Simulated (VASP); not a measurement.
Runs of VASP 6.6.1 on MgC2. All rows change the cell; the cell of one of them follows. Symmetry: Pn-3m, No. 224, cubic system. The conventional cell has a = 4.305 Å, b = 4.305 Å, c = 4.305 Å, α = 90.00°, β = 90.00°, γ = 90.00°. Mg (site symmetry -43m) is surrounded by 4 C at 1.86 Å. C (site symmetry -3m) is surrounded by 2 Mg at 1.86 Å. The cell was built by a generator and needn't be a form met in nature.

```csv
task,cell,k mesh,cutoff (eV),mesh quality,gap on the mesh (eV),pressure (GPa),relaxed volume (Å³/atom)
single point,"random cell by space group and Wyckoff sites (Pn-3m, No. 224)",4 × 4 × 4,520,coarse,none,34.2,-
relaxation of cell and atoms,"relaxed from: random cell by space group and Wyckoff sites (Pn-3m, No. 224)",8 × 8 × 8,600,not flagged,none,0.0,(a)
single point,"random cell by space group and Wyckoff sites (Pn-3m, No. 224)",8 × 8 × 8,520,not flagged,none,0.0,-
single point,"random cell by space group and Wyckoff sites (Pn-3m, No. 224)",4 × 4 × 4,520,not flagged,none,0.2,-
relaxation of cell and atoms,"relaxed from: random cell by space group and Wyckoff sites (Pn-3m, No. 224)",4 × 4 × 4,600,coarse,none,0.3,18.71
```

Alike in all rows: level PBE; potentials or basis VASP PAW PBE potentials, release 64 (Mg, C); no spin polarisation; smearing gaussian 0.1 eV.

Q: Estimate the missing entries.

A: (a) 18.84.

Caveats: some runs use coarse meshes; the pressure on the cell as given is tens of GPa (some runs); the volume moved by over 15 % at a fixed basis, so the end points are rough (some runs).

A gap of «none» marks a metal or a gap under the smearing width.

Wall-clock times with 6 atoms in the input: PBE single point (3 runs), 12 to 60 s each; PBE cell relaxation (2 runs), 43 to 75 s each. They ran on one MPI rank of Intel Xeon Platinum 8259CL (Skylake/Cascade Lake). Launch command: `mpirun -np 1 vasp_std > vasp.out`. This isn't a like-for-like benchmark. The hosts were shared, so the times are rough.
